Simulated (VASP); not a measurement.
Computed with PBE GGA, VASP's PBE PAW potentials (set 64) (plane waves; VASP).

The input files of a VASP run:

### KPOINTS
```
K-points
0
Gamma
  4 10 1
```

### POSCAR
```
Rh(211) slab
1
    6.6333449824     0.0000000000     0.0000000000
    0.0000000000     2.7080520107     0.0000000000
   -0.0000000000    -0.0000000000    24.4984542154
Rh
12
Direct
  0.1707010285   0.7500000000   0.3298165810
  0.4979743442   0.2500000000   0.3593554579
  0.8292628733   0.7500000000   0.3856977847
  0.1638843390   0.2500000000   0.4214925930
  0.5031043690   0.7500000000   0.4533565211
  0.8350039538   0.2500000000   0.4841551850
  0.1649960462   0.7500000000   0.5158448150
  0.4968956310   0.2500000000   0.5466434789
  0.8361156610   0.7500000000   0.5785074070
  0.1707371267   0.2500000000   0.6143022153
  0.5020256558   0.7500000000   0.6406445421
  0.8292989715   0.2500000000   0.6701834190
```

### INCAR
```
ALGO=Normal
DIPOL=0.5 0.5 0.5
EDIFF=1E-5
EDIFFG=-0.03
ENCUT=400
GGA=PE
IBRION=2
IDIPOL=3
ISIF=2
ISMEAR=1
LASPH=.TRUE.
LCHARG=.FALSE.
LDIPOL=.TRUE.
LMAXMIX=4
LREAL=.FALSE.
LWAVE=.TRUE.
NELM=100
NELMIN=4
NSW=120
PREC=Normal
SIGMA=0.1
SYSTEM=Rh(211) slab
```

POTCAR, in this order: Rh_pv (PBE.64 set). Program: vasp_std.

Output of the run:

File OUTCAR:
```
 ion  position               nearest neighbor table
   1  0.171  0.750  0.330-   4 2.62   4 2.62   3 2.65   2 2.66   2 2.66
   2  0.498  0.250  0.359-   1 2.66   1 2.66   3 2.66   3 2.66   5 2.67   5 2.67   4 2.69
   3  0.829  0.750  0.386-   1 2.65   2 2.66   2 2.66   5 2.73   4 2.74   4 2.74   6 2.77   6 2.77
  LATTYP: Found a simple orthorhombic cell.
 ALAT       =     2.7080520107
 B/A-ratio  =     2.4494895062
 C/A-ratio  =     9.0465227841
 Subroutine PRICEL returns:
 Original cell was already a primitive cell.
 Subroutine GETGRP returns: Found  4 space group operations
The static configuration has the point symmetry S_2 .
 The point group associated with its full space group is C_2h.
The dynamic configuration has the point symmetry S_2 .
 Subroutine INISYM returns: Found  4 space group operations
 Subroutine IBZKPT returns following result:
 Found     18 irreducible k-points:

 Following reciprocal coordinates:
            Coordinates               Weight
  0.000000  0.000000  0.000000      1.000000
  0.250000  0.000000  0.000000      2.000000
  0.500000  0.000000  0.000000      1.000000
  0.000000  0.100000  0.000000      2.000000
  0.250000  0.100000  0.000000      4.000000
  0.500000  0.100000  0.000000      2.000000
  0.000000  0.200000  0.000000      2.000000
  0.250000  0.200000  0.000000      4.000000
  0.500000  0.200000  0.000000      2.000000
  0.000000  0.300000  0.000000      2.000000
  0.250000  0.300000  0.000000      4.000000
  0.500000  0.300000  0.000000      2.000000
  0.000000  0.400000  0.000000      2.000000
  0.250000  0.400000  0.000000      4.000000
  0.500000  0.400000  0.000000      2.000000
  0.000000  0.500000  0.000000      1.000000
  0.250000  0.500000  0.000000      2.000000
  0.500000  0.500000  0.000000      1.000000
   k-points           NKPTS =     18   k-points in BZ     NKDIM =     18   number of bands    NBANDS=    108
   number of dos      NEDOS =    301   number of ions     NIONS =     12
   total plane-waves  NPLWV =  53760
   dimension x,y,z NGX =    32 NGY =   14 NGZ =  120
   dimension x,y,z NGXF=    64 NGYF=   28 NGZF=  240
   ions per type =              12
   PREC   = normal    normal or accurate (medium, high low for compatibility)
   ISTART =      0    job   : 0-new  1-cont  2-samecut
   ICHARG =      2    charge: 1-file 2-atom 10-const
   ISPIN  =      1    spin polarized calculation?
   LNONCOLLINEAR =      F non collinear calculations
   LSORBIT =      F    spin-orbit coupling
   INIWAV =      1    electr: 0-lowe 1-rand  2-diag
   ENCUT  =  400.0 eV  29.40 Ry    5.42 a.u.  10.82  4.42 39.95*2*pi/ulx,y,z
   NELM   =    100;   NELMIN=  4; NELMDL= -5     # of ELM steps
   EDIFF  = 0.1E-04   stopping-criterion for ELM
   LREAL  =      F    real-space projection
   NLSPLINE    = F    spline interpolate recip. space projectors
   LMAXMIX     =    4 max onsite mixed and CHGCAR
   VOSKOWN=      0    Vosko Wilk Nusair interpolation
   EDIFFG = -.3E-01   stopping-criterion for IOM
   NSW    =    120    number of steps for IOM
   NBLOCK =      1;   KBLOCK =    120    inner block; outer block
   IBRION =      2    ionic relax: 0-MD 1-quasi-New 2-CG
   NFREE  =      1    steps in history (QN), initial steepest desc. (CG)
   ISIF   =      2    stress and relaxation
   ISYM   =      2    0-nonsym 1-usesym 2-fastsym
   TEIN   =    0.0    initial temperature
   TEBEG  =    0.0;   TEEND  =   0.0 temperature during run
   SMASS  =  -3.00    Nose mass-parameter (am)
   PSTRESS=    0.0 pullay stress
   NELECT =     180.0000    total number of electrons
   EFERMI =   0.00;   METHOD = LEGACY
   ISMEAR =     1;   SIGMA  =   0.10  broadening in eV -4-tet -1-fermi 0-gaus
   IALGO  =     38    algorithm
   LDIAG  =      T    sub-space diagonalisation (order eigenvalues)
   IMIX   =      4    mixing-type and parameters
...
```

### OSZICAR
```
       N       E                     dE             d eps       ncg     rms          rms(c)
DAV:   1     0.166797827762E+04    0.16680E+04   -0.10467E+05  5072   0.134E+03
DAV:   2    -0.346335589134E+02   -0.17026E+04   -0.16506E+04  4260   0.440E+02
DAV:   3    -0.862569901008E+02   -0.51623E+02   -0.48565E+02  4356   0.787E+01
DAV:   4    -0.874629591905E+02   -0.12060E+01   -0.11962E+01  4344   0.110E+01
DAV:   5    -0.875057732798E+02   -0.42814E-01   -0.42797E-01  4760   0.187E+00    0.305E+01
DAV:   6    -0.830127176776E+02    0.44931E+01   -0.19996E+01  4120   0.198E+01    0.144E+01
DAV:   7    -0.113451001355E+03   -0.30438E+02   -0.60899E+01  4356   0.635E+01    0.538E+01
DAV:   8    -0.847895810647E+02    0.28661E+02   -0.32019E+01  4428   0.210E+01    0.180E+01
DAV:   9    -0.828232390336E+02    0.19663E+01   -0.11198E+01  4216   0.186E+01    0.110E+01
DAV:  10    -0.823576323495E+02    0.46561E+00   -0.38476E+00  4108   0.112E+01    0.775E+00
DAV:  11    -0.819919368037E+02    0.36570E+00   -0.16592E+00  4176   0.766E+00    0.309E+00
DAV:  12    -0.820197565496E+02   -0.27820E-01   -0.49883E-01  4140   0.572E+00    0.384E+00
DAV:  13    -0.819154982795E+02    0.10426E+00   -0.30487E-01  4140   0.369E+00    0.163E+00
DAV:  14    -0.819018967173E+02    0.13602E-01   -0.80697E-02  4236   0.186E+00    0.953E-01
DAV:  15    -0.818962444186E+02    0.56523E-02   -0.22312E-02  4152   0.129E+00    0.534E-01
DAV:  16    -0.818937817602E+02    0.24627E-02   -0.53180E-03  4228   0.545E-01    0.200E-01
DAV:  17    -0.818933523444E+02    0.42942E-03   -0.12928E-03  4396   0.181E-01    0.783E-02
DAV:  18    -0.818934020912E+02   -0.49747E-04   -0.27384E-04  4236   0.104E-01    0.536E-02
DAV:  19    -0.818935465198E+02   -0.14443E-03   -0.13866E-04  3680   0.646E-02    0.347E-02
DAV:  20    -0.818938367358E+02   -0.29022E-03   -0.86218E-05  3160   0.411E-02    0.213E-02
DAV:  21    -0.818940649336E+02   -0.22820E-03   -0.33492E-05  2824   0.251E-02    0.137E-02
DAV:  22    -0.818941703575E+02   -0.10542E-03   -0.79292E-06  2644   0.842E-03    0.848E-03
DAV:  23    -0.818942404069E+02   -0.70049E-04   -0.10802E-05  2604   0.111E-02    0.252E-03
DAV:  24    -0.818942673346E+02   -0.26928E-04   -0.52998E-06  2624   0.560E-03    0.279E-03
DAV:  25    -0.818942895786E+02   -0.22244E-04   -0.87802E-07  2292   0.291E-03    0.167E-03
DAV:  26    -0.818943233784E+02   -0.33800E-04   -0.16760E-06  2284   0.238E-03    0.126E-03
DAV:  27    -0.818943389711E+02   -0.15593E-04   -0.85690E-07  2384   0.233E-03    0.603E-04
DAV:  28    -0.818943448372E+02   -0.58661E-05   -0.49068E-07  2280   0.154E-03
   1 F= -.81894345E+02 E0= -.81893689E+02  d E =-.818943E+02
       N       E                     dE             d eps       ncg     rms          rms(c)
DAV:   1    -0.818887967216E+02    0.55422E-02   -0.69981E-01  4796   0.706E+00    0.174E-01
DAV:   2    -0.818964886059E+02   -0.76919E-02   -0.75545E-02  3896   0.134E+00    0.297E-01
DAV:   3    -0.818964573135E+02    0.31292E-04   -0.57988E-03  4224   0.468E-01    0.266E-01
DAV:   4    -0.818959607104E+02    0.49660E-03   -0.20720E-03  4240   0.295E-01    0.136E-01
DAV:   5    -0.818958366013E+02    0.12411E-03   -0.39372E-04  4192   0.144E-01    0.684E-02
DAV:   6    -0.818958638321E+02   -0.27231E-04   -0.19993E-04  3604   0.104E-01    0.729E-02
DAV:   7    -0.818958164613E+02    0.47371E-04   -0.15173E-04  3840   0.102E-01    0.203E-02
DAV:   8    -0.818958218378E+02   -0.53764E-05   -0.30141E-05  2352   0.372E-02
   2 F= -.81895822E+02 E0= -.81895244E+02  d E =-.147700E-02
       N       E                     dE             d eps       ncg     rms          rms(c)
DAV:   1    -0.818882442392E+02    0.75722E-02   -0.80463E-01  4800   0.758E+00    0.186E-01
DAV:   2    -0.818969444243E+02   -0.87002E-02   -0.86606E-02  3892   0.143E+00    0.289E-01
DAV:   3    -0.818971242282E+02   -0.17980E-03   -0.62851E-03  4240   0.490E-01    0.296E-01
DAV:   4    -0.818964968663E+02    0.62736E-03   -0.25437E-03  4252   0.322E-01    0.147E-01
DAV:   5    -0.818963553220E+02    0.14154E-03   -0.44481E-04  4204   0.155E-01    0.744E-02
DAV:   6    -0.818963882958E+02   -0.32974E-04   -0.23834E-04  3736   0.114E-01    0.793E-02
DAV:   7    -0.818963310713E+02    0.57224E-04   -0.17514E-04  3936   0.112E-01    0.214E-02
DAV:   8    -0.818963359969E+02   -0.49255E-05   -0.30298E-05  2416   0.382E-02
   3 F= -.81896336E+02 E0= -.81895837E+02  d E =-.199116E-02
       N       E                     dE             d eps       ncg     rms          rms(c)
DAV:   1    -0.818921751127E+02    0.41560E-02   -0.49393E-01  4824   0.583E+00    0.143E-01
DAV:   2    -0.818970388308E+02   -0.48637E-02   -0.50007E-02  3904   0.107E+00    0.147E-01
DAV:   3    -0.818973210203E+02   -0.28219E-03   -0.25351E-03  4196   0.355E-01    0.216E-01
DAV:   4    -0.818969870909E+02    0.33393E-03   -0.12634E-03  4256   0.249E-01    0.103E-01
DAV:   5    -0.818969128330E+02    0.74258E-04   -0.26633E-04  3980   0.931E-02    0.475E-02
DAV:   6    -0.818969345593E+02   -0.21726E-04   -0.11726E-04  3568   0.837E-02    0.567E-02
DAV:   7    -0.818969074740E+02    0.27085E-04   -0.77202E-05  3244   0.728E-02    0.152E-02
DAV:   8    -0.818969104741E+02   -0.30002E-05   -0.10407E-05  2040   0.212E-02
   4 F= -.81896910E+02 E0= -.81896455E+02  d E =-.574477E-03
```

### OUTCAR
```
------------------------ aborting loop because EDIFF is reached ----------------------------------------
  FORCE on cell =-STRESS in cart. coord.  units (eV):
  Direction    XX          YY          ZZ          XY          YZ          ZX
  --------------------------------------------------------------------------------------
  Total       -6.4303712     -7.4812008     -1.6626877      0.0000000      0.0000000     -0.2919677
  in kB      -23.4109134    -27.2366461     -6.0533110      0.0000000      0.0000000     -1.0629603
  external PRESSURE =     -18.9002902 kB  Pullay stress =       0.0000000 kB
  volume of cell :      440.08
      direct lattice vectors                 reciprocal lattice vectors
     6.633344982  0.000000000  0.000000000     0.150753504  0.000000000  0.000000000
     0.000000000  2.708052011  0.000000000     0.000000000  0.369269126  0.000000000
     0.000000000  0.000000000 24.498454215     0.000000000  0.000000000  0.040818902
 POSITION                                       TOTAL-FORCE (eV/Angst)
 -----------------------------------------------------------------------------------
      1.13167      2.03104      8.08679         0.010114      0.000000      0.020931
      3.30514      0.67701      8.80094         0.017796      0.000000      0.001083
      5.50781      2.03104      9.45189        -0.002165      0.000000     -0.010275
      1.09261      0.67701     10.33094         0.011560      0.000000      0.026543
      3.33199      2.03104     11.10549         0.019895     -0.000000      0.002539
      5.53853      0.67701     11.85013        -0.000163      0.000000      0.006745
      1.09482      2.03104     12.64833         0.000163      0.000000     -0.006745
      3.30135      0.67701     13.39297        -0.019895      0.000000     -0.002539
      5.54073      2.03104     14.16752        -0.011560      0.000000     -0.026543
      1.12553      0.67701     15.04657         0.002165     -0.000000      0.010275
      3.32820      2.03104     15.69751        -0.017796      0.000000     -0.001083
      5.50168      0.67701     16.41167        -0.010114     -0.000000     -0.020931
 -----------------------------------------------------------------------------------
    total drift:                               -0.000000      0.000000     -0.000000
  FREE ENERGIE OF THE ION-ELECTRON SYSTEM (eV)
  ---------------------------------------------------
  free  energy   TOTEN  =       -81.8969104741 eV

  energy  without entropy=      -81.8955426541  energy(sigma->0) =      -81.89645453

 reached required accuracy - stopping structural energy minimisation
```
(Selected blocks of OUTCAR.)

### CONTCAR
```
Rh(211) slab
   1.00000000000000
     6.6333449823999997    0.0000000000000000    0.0000000000000000
     0.0000000000000000    2.7080520106999999    0.0000000000000000
     0.0000000000000000    0.0000000000000000   24.4984542153999989
  Rh
    12
Direct
     0.1706025907402916    0.7500000000000000    0.3300937860055906
     0.4982618601181090    0.2500000000000000    0.3592447565379834
     0.8303222738673984    0.7500000000000000    0.3858155747367521
     0.1647154911917949    0.2500000000000000    0.4216975377153424
     0.5023096696365481    0.7500000000000000    0.4533137710885713
     0.8349525797666156    0.2500000000000000    0.4837092433186044
     0.1650474202333844    0.7500000000000000    0.5162907566813957
     0.4976903303634519    0.2500000000000000    0.5466862289114287
     0.8352845088082052    0.7500000000000000    0.5783024622846648
     0.1696777261326016    0.2500000000000000    0.6141844252632479
     0.5017381398818910    0.7500000000000000    0.6407552434620166
     0.8293974092597084    0.2500000000000000    0.6699062139944094
```

The cell is a thin slab with vacuum, built from Rh (fcc): (211) face.
